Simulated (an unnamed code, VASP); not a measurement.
# GeSe (puckered GeSe 3 layers, AA): VASP beside the unnamed code

Aim: how closely do two programs agree when they are given the same cell, functional and k mesh? The structure shown is the start of the unnamed-code relaxation below; VASP solves that cell, so the two are compared at the walk's first step.

Program: the unnamed code. Level of theory: plane waves, with VASP 6.6.1 beside it; PBE with D3(BJ). Results are calculated unless marked as measured.

## 1. Starting point

The cell holds 12 atoms: 6 Ge and 6 Se. Its edges and angles: a = 4.260 Å, b = 3.980 Å, c = 58.588 Å, α = 90.0°, β = 90.0°, γ = 90.0°. Vacuum lies along c.

## 2. The unnamed code: relaxation, PBE with D3(BJ)

The unnamed code runs on its default PAW (the set named soft_2) files.

The two programs are compared at the cell with which this relaxation starts, whose forces are those of its first step.

input.yaml

```yaml
crystal:
  lattice:
    - [4.26, 0.0, 0.0]
    - [0.0, 3.98, 0.0]
    - [0.0, 0.0, 58.5880000009]
  atoms:
    - { symbol: Ge, position: [0.06, 0.0, 0.3823308527] }
    - { symbol: Se, position: [0.44, 0.5, 0.3840376869] }
    - { symbol: Se, position: [0.94, 0.0, 0.4249334335] }
    - { symbol: Ge, position: [0.56, 0.5, 0.4266402676] }
    - { symbol: Ge, position: [0.06, 0.0, 0.4778452926] }
    - { symbol: Se, position: [0.44, 0.5, 0.4795521267] }
    - { symbol: Se, position: [0.94, 0.0, 0.5204478733] }
    - { symbol: Ge, position: [0.56, 0.5, 0.5221547074] }
    - { symbol: Ge, position: [0.06, 0.0, 0.5733597324] }
    - { symbol: Se, position: [0.44, 0.5, 0.5750665665] }
    - { symbol: Se, position: [0.94, 0.0, 0.6159623131] }
    - { symbol: Ge, position: [0.56, 0.5, 0.6176691473] }
  periodic: [true, true, false]
kpoints:
  mp_grid: { grid: [8, 8, 1] }
hamiltonian:
  xc: pbe
  dispersion: d3bj
scf:
  occupations: { method: fermi_dirac, width: 0.05 }
  convergence: { dr2_threshold: 1.0e-09 }
relax:
  f_tol: 0.004
  max_steps: 90
  cell: {}
output:
  write_potential: true
  write_density: true
  volumetric_format: npy
```

Run with:

```console
$ dft run input.yaml --threads 4 --pin off --max-ram 16384MiB --backend cpu --events-out ev --progress --plain --runs-dir out
```

Numbers of over 12 decimals in the logs are rounded to 6 here.

The log of the run:

```text
Warning: relax.cell: scf.convergence.dr2_threshold = 1e-9 eV is looser than the 2.12063236957e-10 eV advised for a relaxation that steers and ends on the stress (1e-10 eV for each atom of the cell: 12, times the square of relax.cell.stress_2d_tol = 0.05 N/m over 23.8 Å (the atoms' height at the walk's start and 5 Å past either face), 2.102e-2 GPa, over a crystal's default 0.05). What an SCF threshold leaves in a stress goes as its square root, and in the free energy as the threshold itself, and one threshold admits the most on a small cell: [figures from the program's tests cut] Set scf.convergence.dr2_threshold to 2.12063236957e-10 eV or tighter. [rest of the remark cut]
Engine: dft, aarch64-unknown-linux-gnu
Pseudopotentials: kind: paw
Pseudopotential: Ge, paw, valence charge 14, recommended cutoff 420 eV (normal), Ge.paw
Pseudopotential: Se, paw, valence charge 16, recommended cutoff 420 eV (normal), Se.paw
Functional definition: PBE
  parameter kappa = 0.804
  parameter beta = 0.066725
  exchange = pbe_x(kappa = kappa, mu = beta*pi^2/3)
  correlation = pbe_c(beta = beta)
Crystal: 12 atoms, lattice volume = 993.348 Å³
Basis set: ecut = 420 eV, 19429 PW (Γ), exchange–correlation on 60×54×800 points (8 copies of the dense FFT grid, shifted against one another)
Bands: 108, of which v1, the nominal top of the filled ones, is band 90 counted from 1 (89 counted from 0)
Symmetry: 4 space group operations
Space group: Pmn21 (ITA 31), of the structure as read, at distance tolerance 1.0e-4 Å
k-points: 25 of 64 (time reversal used)
Non-local potential: Ge, projectors of the file, l = 0: 2, l = 1: 2, l = 2: 3, l = 3: 1
Non-local potential: Se, projectors of the file, l = 0: 2, l = 1: 2, l = 2: 3, l = 3: 1
PAW form: soft (Blöchl's): semilocal exchange-correlation on the pseudo side does not see the compensation charge
PAW one-centre angular grid: Ge, 590 points (default); XC on 64 Gauss nodes
PAW one-centre angular grid: Se, 590 points (default); XC on 64 Gauss nodes
Initial density: superposition of atomic densities (neutral atoms: chi_scale 0, normalization atom), corrected by the library's trained network
Initial wavefunctions: pseudopotential atomic-orbital guess
Functional: x = pbe(κ = 0.804, μ = 0.219515), c = pbe(β = 0.066725)
SCF iter   1: F=—  HF=-58590.267564 eV  |F-HF|=—  |Δ(HF+E_count)|=         —  Δρ=1.16e-3  dr2=7.92e-2  ethr=1.77e-3  ⟨swp⟩=9.5  Hψ=12312  notcnv=0  defer=33
preconditioner: auto → Resta (q_TF=auto, 2.052 Å⁻¹)  ε∞=2.0  [insulator: Δε(μ)=0.876 eV  Ē_g=9.202 eV  σ=0.050 eV  W_gap=1.00  n_scr=142 (ndim 8)  ℏωp=9.1 eV  f_vac=0.702  D(μ)=0.00/eV (n_scr^D=0)  ε∞_Penn≈2.0  vacuum switching on, ρ_ref=6.1e-3 e/Å³]
SCF iter   2: F=—  HF=-58590.265797 eV  |F-HF|=—  |Δ(HF+E_count)|=   1.77e-3  Δρ=1.08e-3  dr2=1.91e-1  ethr=4.40e-5  ⟨swp⟩=4.1  Hψ=6146  notcnv=0  defer=221
SCF iter   3: F=—  HF=-58590.248624 eV  |F-HF|=—  |Δ(HF+E_count)|=   1.72e-2  Δρ=4.51e-4  dr2=6.41e-3  ethr=4.40e-5  ⟨swp⟩=2.4  Hψ=3107  notcnv=0  defer=221
SCF iter   4: F=—  HF=-58590.248806 eV  |F-HF|=—  |Δ(HF+E_count)|=   1.82e-4  Δρ=1.44e-4  dr2=3.92e-4  ethr=3.56e-6  ⟨swp⟩=2.3  Hψ=3257  notcnv=0  defer=219
SCF iter   5: F=—  HF=-58590.248900 eV  |F-HF|=—  |Δ(HF+E_count)|=   9.42e-5  Δρ=5.12e-5  dr2=4.16e-5  ethr=2.18e-7  ⟨swp⟩=3.0  Hψ=3747  notcnv=0  defer=219
SCF iter   6: F=—  HF=-58590.248942 eV  |F-HF|=—  |Δ(HF+E_count)|=   4.21e-5  Δρ=1.99e-5  dr2=5.63e-6  ethr=2.31e-8  ⟨swp⟩=2.8  Hψ=4483  notcnv=0  defer=219
SCF iter   7: F=—  HF=-58590.248902 eV  |F-HF|=—  |Δ(HF+E_count)|=   4.04e-5  Δρ=6.15e-6  dr2=4.43e-7  ethr=3.13e-9  ⟨swp⟩=3.6  Hψ=5621  notcnv=0  defer=219
SCF iter   8: F=—  HF=-58590.248902 eV  |F-HF|=—  |Δ(HF+E_count)|=   7.50e-7  Δρ=2.07e-6  dr2=4.04e-8  ethr=2.46e-10  ⟨swp⟩=2.9  Hψ=4979  notcnv=0  defer=219
SCF iter   9: F=—  HF=-58590.248903 eV  |F-HF|=—  |Δ(HF+E_count)|=   1.18e-7  Δρ=7.38e-7  dr2=7.10e-9  ethr=2.24e-11  ⟨swp⟩=3.0  Hψ=5213  notcnv=0  defer=219
SCF iter  10: F=-58590.248903 eV  HF=-58590.248903 eV  |F-HF|=8.47e-9  |Δ(HF+E_count)|=   4.38e-9  Δρ=2.16e-7  dr2=4.36e-10  ethr=1.00e-12  ⟨swp⟩=8.4  Hψ=18711  notcnv=0
[...]
SCF converged after 6 iterations
Free energy (F): -58590.637056 eV
Harris-Foulkes:  -58590.637056 eV  (|F-HF|=1.16e-10)
Internal energy: -58590.637048 eV  (E = F + TS)
E sigma→0 (E₀):  -58590.637052 eV
Entropy (-TS):   -0.000008 eV (-0.001 meV/atom)
Fermi energy:    -4.137421 eV
--- Per-component energies (eV) ---
  E_band       = -5504.200649
  E_kinetic    = 1361.302910
  E_local      = -1596666.229874  (includes V_loc(G=0)·N_el)
  E_nonlocal   = -1091.138230
  E_hartree    = 796183.284030
  E_xc         = -1074.680026
  E_vxc        = -969.656484  (∫ρ·V_xc dr)
  E_paw        = -23554.940554  (= ΣΔE_a)
  E_vpaw       = -505.052616  (= ΣTr[D̂ρ^β])
  E_aug_tail   = -0.001830  (compensation charges beyond the density's cutoff)
  E_ewald      = 766255.415884
  E_disp       = -3.649359  (pairwise vdW)
  E_smearing   = -0.000008  (= −TS)
  E_closure    = 0.000000  (closes the sum)
  Σ components = -58590.637056   (vs F -58590.637056, Δ=0.00e0)
--- Forces (eV/Å), atoms counted from 1 ---
  atom   1  Ge     0.00013624    -0.00000000    -0.00012727
  atom   2  Se    -0.00048113     0.00000000    -0.00014810
  atom   3  Se     0.00047595     0.00000000     0.00004576
  atom   4  Ge    -0.00015180    -0.00000000     0.00003567
  atom   5  Ge    -0.00004234     0.00000000    -0.00010795
  atom   6  Se     0.00006246     0.00000000     0.00007693
  atom   7  Se     0.00006246     0.00000000    -0.00007693
  atom   8  Ge    -0.00004234     0.00000000     0.00010795
  atom   9  Ge    -0.00015180    -0.00000000    -0.00003567
  atom  10  Se     0.00047595     0.00000000    -0.00004576
  atom  11  Se    -0.00048113     0.00000000     0.00014810
  atom  12  Ge     0.00013624    -0.00000000     0.00012727
  max |Σ_I F_I| component: 1.25e-6 eV/Å
--- 2D stress c σ (N/m, compression-positive) ---
        0.001649      -0.000000      -0.000000
       -0.000000      -0.002134      -0.000000
       -0.000000      -0.000000      -0.000000
  P = ½ c Tr σ = -0.0002 N/m
--- Band table (eV; the first three rows and the last of 25) ---
  k-point 0: bands = [... 86 lower, -6.4397, -5.9205, -5.3524, -5.3087, -3.0752, -2.7359, -2.0380, -1.8639, ... 14 higher]
  k-point 1: bands = [... 86 lower, -6.0980, -5.9534, -5.3867, -5.2278, -3.1852, -2.7104, -1.7861, -1.5234, ... 14 higher]
  k-point 2: bands = [... 86 lower, -5.6995, -5.5947, -5.4418, -5.1102, -3.3935, -2.6847, -2.5488, -2.5360, ... 14 higher]
  k-point 24: bands = [... 86 lower, -6.5905, -6.5905, -5.7248, -5.7248, -2.2564, -2.2564, -1.4654, -1.4654, ... 14 higher]
  the weakly bound empty levels are not read free of the cell's end (no_gap_told)
--- Relaxed structure (9 steps of the walk, 8 accepted, 1 SCFs on fresh bases) ---
  F+E_penalty+E_count = -58590.63705598 eV   max|allowed force component| = 4.810e-4 eV/Å   (the final SCF, on the basis selected at the relaxed cell)
  cell:  # Å, volume = 983.0816 Å³
    - [4.255228, 0, 0]
    - [0, 3.943285, 0]
    - [0, 0, 58.5880000009]
  atoms:
    - { symbol: Ge, position: [0.046652, -1.838078864125659e-18, 0.380081] }
    - { symbol: Se, position: [0.454857, 0.500000, 0.378506] }
    - { symbol: Se, position: [0.959350, -9.789869291611327e-19, 0.423735] }
    - { symbol: Ge, position: [0.539943, 0.500000, 0.422565] }
    - { symbol: Ge, position: [0.044279, 1.3719738506664995e-19, 0.478013] }
    - { symbol: Se, position: [0.454920, 0.500000, 0.477014] }
    - { symbol: Se, position: [0.954920, 2.0742902291795182e-18, 0.522986] }
    - { symbol: Ge, position: [0.544279, 0.500000, 0.521987] }
    - { symbol: Ge, position: [0.039943, 3.3299431889911596e-18, 0.577435] }
    - { symbol: Se, position: [0.459350, 0.500000, 0.576265] }
    - { symbol: Se, position: [0.954857, 4.5203748394759024e-18, 0.621494] }
    - { symbol: Ge, position: [0.546652, 0.500000, 0.619919] }
```

Elapsed: 15 min, on 4 threads of Arm Neoverse V1, shared host; peak memory 3.6 GiB.

## 3. VASP: single point, PBE with D3(BJ), start cell

The same cell, functional, mesh and smearing now go to VASP, with its own data sets.

Lines of VASP's logs that name or quote its potential files are left out.

INCAR

```
SYSTEM = GeSe
PREC = Accurate
ENCUT = 410
EDIFF = 1E-06
NELM = 120
ISMEAR = -1
SIGMA = 0.05
LREAL = .FALSE.
ALGO = Normal
GGA = PE
IVDW = 12
NBANDS = 74
LORBIT = 11
LWAVE = .FALSE.
LCHARG = .FALSE.
ISIF = 2
LDIPOL = .TRUE.
IDIPOL = 3
DIPOL = 0.5 0.5 0.5
LVHAR = .TRUE.
LASPH = .TRUE.
GGA_COMPAT = .FALSE.
EFERMI = MIDGAP
NELMDL = -8
KPAR = 2
```

POSCAR

```
GeSe
1.0
    4.2600000000      0.0000000000      0.0000000000
    0.0000000000      3.9800000000      0.0000000000
    0.0000000000      0.0000000000     58.5880000000
Ge Se
6 6
Direct
    0.0600000000      0.0000000000      0.3823308527
    0.5600000000      0.5000000000      0.4266402676
    0.0600000000      0.0000000000      0.4778452926
    0.5600000000      0.5000000000      0.5221547074
    0.0600000000      0.0000000000      0.5733597324
    0.5600000000      0.5000000000      0.6176691473
    0.4400000000      0.5000000000      0.3840376869
    0.9400000000      0.0000000000      0.4249334335
    0.4400000000      0.5000000000      0.4795521267
    0.9400000000      0.0000000000      0.5204478733
    0.4400000000      0.5000000000      0.5750665665
    0.9400000000      0.0000000000      0.6159623131
```

KPOINTS

```
Automatic mesh
0
Gamma
8 8 1
0 0 0
```

PAW data sets: Ge_d and Se (PBE family, release 64).

Run with:

```console
$ mpirun -np 2 vasp_std
```

The log of the run:

```text
[banner, memory and clock lines left out]
running    2 mpi-ranks, on    1 nodes
 distrk:  each k-point on    1 cores,    2 groups
 distr:  one band on    1 cores,    1 groups

 POSCAR found type information on POSCAR GeSe
 POSCAR found :  2 types and      12 ions
 LDA part: xc-table for (Slater+PW92), standard interpolation
|                                                                             |
|           W    W    AA    RRRRR   N    N  II  N    N   GGGG   !!!           |
|           W    W   A  A   R    R  NN   N  II  NN   N  G    G  !!!           |
|           W    W  A    A  R    R  N N  N  II  N N  N  G       !!!           |
|           W WW W  AAAAAA  RRRRR   N  N N  II  N  N N  G  GGG   !            |
|           WW  WW  A    A  R   R   N   NN  II  N   NN  G    G                |
|           W    W  A    A  R    R  N    N  II  N    N   GGGG   !!!           |
|                                                                             |
|     One of the lattice vectors is very long (>50 A), but AMIN is rather     |
|     large. This can spoil convergence since charge sloshing might occur     |
|     along the long lattice vector. If problems with convergence are         |
|     observed, try to decrease AMIN to a smaller value (e.g. 0.01).          |
|     Note: This warning only applies if the self-consistency cycle is        |
|     used.                                                                   |
|                                                                             |

 POSCAR, INCAR and KPOINTS ok, starting setup
 FFT: planning ... GRIDC
 FFT: planning ... GRID_SOFT
 FFT: planning ... GRID
 WAVECAR not read
 entering main loop
       N       E                     dE             d eps       ncg     rms          rms(c)
DAV:   1     0.111196352808E+04    0.11120E+04   -0.48080E+04  4302   0.164E+03
DAV:   2     0.146432097410E+03   -0.96553E+03   -0.93685E+03  4828   0.385E+02
DAV:   3    -0.358976999194E+02   -0.18233E+03   -0.17855E+03  5114   0.175E+02
DAV:   4    -0.501912263881E+02   -0.14294E+02   -0.14035E+02  4152   0.527E+01
DAV:   5    -0.508500278938E+02   -0.65880E+00   -0.65614E+00  5422   0.107E+01
DAV:   6    -0.508649331284E+02   -0.14905E-01   -0.14896E-01  5184   0.156E+00
DAV:   7    -0.508655126057E+02   -0.57948E-03   -0.57938E-03  5504   0.263E-01
DAV:   8    -0.508655314700E+02   -0.18864E-04   -0.18862E-04  5344   0.452E-02    0.867E+00
DAV:   9    -0.503134789698E+02    0.55205E+00   -0.10769E+00  4822   0.397E+00    0.547E+00
DAV:  10    -0.502927804480E+02    0.20699E-01   -0.54267E-01  4982   0.277E+00    0.907E-01
DAV:  11    -0.502789174325E+02    0.13863E-01   -0.75220E-02  4510   0.144E+00    0.308E-01
DAV:  12    -0.502786708978E+02    0.24653E-03   -0.10559E-02  4334   0.531E-01    0.103E-01
DAV:  13    -0.502784243165E+02    0.24658E-03   -0.91189E-04  4926   0.212E-01    0.592E-02
DAV:  14    -0.502781259646E+02    0.29835E-03   -0.45368E-04  4422   0.944E-02    0.227E-02
[...]
DAV:  21    -0.502788075684E+02   -0.75250E-04   -0.16093E-06  2974   0.386E-03    0.119E-03
DAV:  22    -0.502788423186E+02   -0.34750E-04   -0.59234E-07  2816   0.223E-03    0.560E-04
DAV:  23    -0.502788614429E+02   -0.19124E-04   -0.61868E-07  2794   0.159E-03    0.429E-04
DAV:  24    -0.502788680836E+02   -0.66407E-05   -0.10104E-07  2634   0.142E-03    0.254E-04
DAV:  25    -0.502788742020E+02   -0.61184E-05   -0.15585E-07  2626   0.787E-04    0.123E-04
DAV:  26    -0.502788753353E+02   -0.11332E-05   -0.14981E-08  2552   0.654E-04    0.808E-05
DAV:  27    -0.502788769442E+02   -0.16090E-05   -0.27708E-08  2530   0.485E-04    0.444E-05
DAV:  28    -0.502788774263E+02   -0.48210E-06   -0.58080E-09  2410   0.361E-04
   1 F= -.53958257E+02 E0= -.53958243E+02  d E =-.290686E-04
```

Hardware: 2 MPI ranks of Intel Xeon Platinum 8375C at 2.90GHz (Ice Lake), shared host.

[end of part 1 of 2]

[Lines on the potential files, build, host, timing and source positions are cut from VASP's logs without a mark.]

[Logs are printed without paths, hosts, clocks, repeated set-up lines and the standing remarks that a program may print on its own settings, such as how far it seeks lower states.]

[Hosts, paths, dates, database ids (printed as entryN), source tags and the programs' standing remarks are cut or masked in the printed files.]

[VASP runs that did not converge can be left out without a line of their own.]
